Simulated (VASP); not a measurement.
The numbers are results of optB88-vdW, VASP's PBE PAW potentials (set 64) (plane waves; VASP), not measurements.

The input files of a VASP run:

**POSCAR**
```
Li2S
1
    0.0000000000     2.8700582326     2.8700582326
    2.8700582326     0.0000000000     2.8700582326
    2.8700582326     2.8700582326     0.0000000000
Li S
2 1
Direct
  0.2500000000   0.2500000000   0.2500000000
  0.7500000000   0.7500000000   0.7500000000
  0.0000000000   0.0000000000   0.0000000000
```

KPOINTS:
```
Automatic mesh
0
Gamma
7 7 7
0 0 0
```

### INCAR
```
SYSTEM = Li2S
PREC = Accurate
ENCUT = 520
EDIFF = 1E-7
NELM = 100
ALGO = Normal
LREAL = .FALSE.
LASPH = .TRUE.
ISMEAR = 0
SIGMA = 0.05
GGA = BO
PARAM1 = 0.1833333333
PARAM2 = 0.22
LUSE_VDW = .TRUE.
AGGAC = 0.0
LWAVE = .FALSE.
LCHARG = .FALSE.
ISIF = 2
```

POTCAR, in this order: Li_sv S (PBE.64 set). Program: vasp_std.

The run wrote:

**OUTCAR**
```
 ion  position               nearest neighbor table
   1  0.250  0.250  0.250-   3 2.49   3 2.49   3 2.49   3 2.49
   2  0.750  0.750  0.750-   3 2.49   3 2.49   3 2.49   3 2.49
   3  0.000  0.000  0.000-   2 2.49   2 2.49   2 2.49   1 2.49   2 2.49   1 2.49   1 2.49   1 2.49
  LATTYP: Found a face centered cubic cell.
 ALAT       =     5.7401164652
 Subroutine PRICEL returns:
 Original cell was already a primitive cell.
 Subroutine GETGRP returns: Found 48 space group operations
The static configuration has the point symmetry O_h .
The dynamic configuration has the point symmetry O_h .
 Subroutine INISYM returns: Found 48 space group operations
 Subroutine IBZKPT returns following result:
 Found     20 irreducible k-points:

 Following reciprocal coordinates:
            Coordinates               Weight
  0.000000  0.000000  0.000000      1.000000
  0.142857  0.000000  0.000000      8.000000
  0.285714  0.000000  0.000000      8.000000
  0.428571  0.000000  0.000000      8.000000
  0.142857  0.142857  0.000000      6.000000
  0.285714  0.142857  0.000000     24.000000
  0.428571  0.142857  0.000000     24.000000
 -0.428571  0.142857  0.000000     24.000000
...
```

### OSZICAR
```
       N       E                     dE             d eps       ncg     rms          rms(c)
DAV:   1     0.448349248659E+02    0.44835E+02   -0.57331E+03   400   0.117E+03
DAV:   2    -0.239710316255E+01   -0.47232E+02   -0.45322E+02   492   0.206E+02
DAV:   3    -0.903439616973E+01   -0.66373E+01   -0.66152E+01   688   0.590E+01
DAV:   4    -0.930364411111E+01   -0.26925E+00   -0.26914E+00   612   0.143E+01
DAV:   5    -0.930957592815E+01   -0.59318E-02   -0.59313E-02   614   0.185E+00    0.351E+00
DAV:   6    -0.893559458512E+01    0.37398E+00   -0.89559E-01   434   0.421E+00    0.273E+00
DAV:   7    -0.892018938111E+01    0.15405E-01   -0.22528E-01   558   0.235E+00    0.198E+00
DAV:   8    -0.893024233588E+01   -0.10053E-01   -0.38504E-02   518   0.149E+00    0.678E-01
DAV:   9    -0.892902822218E+01    0.12141E-02   -0.45459E-03   512   0.371E-01    0.189E-01
DAV:  10    -0.892937778789E+01   -0.34957E-03   -0.76222E-04   444   0.204E-01    0.112E-01
DAV:  11    -0.892937893520E+01   -0.11473E-05   -0.52088E-05   598   0.643E-02    0.436E-02
DAV:  12    -0.892938116169E+01   -0.22265E-05   -0.12861E-05   446   0.250E-02    0.169E-02
DAV:  13    -0.892938088363E+01    0.27806E-06   -0.40527E-07   566   0.770E-03    0.533E-03
DAV:  14    -0.892938087269E+01    0.10946E-07   -0.43291E-08   390   0.230E-03
   1 F= -.89293809E+01 E0= -.89293809E+01  d E =-.101221E-27
```

### OUTCAR
```
------------------------ aborting loop because EDIFF is reached ----------------------------------------
  FORCE on cell =-STRESS in cart. coord.  units (eV):
  Direction    XX          YY          ZZ          XY          YZ          ZX
  --------------------------------------------------------------------------------------
  Total       -0.3222828     -0.3222828     -0.3222828      0.0000000     -0.0000000      0.0000000
  in kB      -10.9205758    -10.9205758    -10.9205758      0.0000000     -0.0000000      0.0000000
  external PRESSURE =     -10.9205758 kB  Pullay stress =       0.0000000 kB
  volume of cell :       47.28
      direct lattice vectors                 reciprocal lattice vectors
     0.000000000  2.870058233  2.870058233    -0.174212493  0.174212493  0.174212493
     2.870058233  0.000000000  2.870058233     0.174212493 -0.174212493  0.174212493
     2.870058233  2.870058233  0.000000000     0.174212493  0.174212493 -0.174212493
 POSITION                                       TOTAL-FORCE (eV/Angst)
 -----------------------------------------------------------------------------------
      1.43503      1.43503      1.43503         0.000000      0.000000      0.000000
      4.30509      4.30509      4.30509        -0.000000     -0.000000     -0.000000
      0.00000      0.00000      0.00000         0.000000      0.000000      0.000000
 -----------------------------------------------------------------------------------
    total drift:                                0.000000     -0.000000      0.000000
  FREE ENERGIE OF THE ION-ELECTRON SYSTEM (eV)
  ---------------------------------------------------
  free  energy   TOTEN  =        -8.9293808727 eV

  energy  without entropy=       -8.9293808727  energy(sigma->0) =       -8.92938087
```
(Selected blocks of OUTCAR.)

The compound is Li2S in the antifluorite structure. This cell is one point of a volume scan, at 1.03 of the reference volume.
